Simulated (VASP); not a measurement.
Given:

```yaml
crystal:
  lattice:
    - [1.75529, -3.09894, 0.00000]
    - [1.75529, 3.09894, 0.00000]
    - [0.00000, 0.00000, 5.67754]
  atoms:
    - { symbol: Tb, position: [0.33333, 0.66667, 0.25000] }
    - { symbol: Tb, position: [0.68434, 0.35100, 0.75000] }
```

All values below come from PBE GGA, VASP's PBE PAW potentials (set 64) (plane waves; VASP 6.6.1). Run with 400 eV cut-off, 11×11×6 Γ-centred mesh, first-order Methfessel-Paxton smearing of 0.10 eV, potentials Tb_3.

The 4f electrons are frozen in the core of the lanthanide potential, so 4f levels, which can set the real gap, and their magnetism are missing.

Give the force on each atom (eV/Å).

```
atom      Fx      Fy     Fz
----  ------  ------  -----
Tb1    0.051  -0.022  0.000
Tb2   -0.051   0.022  0.000
```

Give the stress tensor in GPa (positive for a compressed cell).

```
 2.97  -0.20   0.00
-0.20   1.76   0.00
 0.00   0.00   1.22
```
The pressure is its mean diagonal, 1.98 GPa.

The compound is Tb in the hcp structure. The cell was not relaxed at this level, atoms are displaced from their ideal sites.
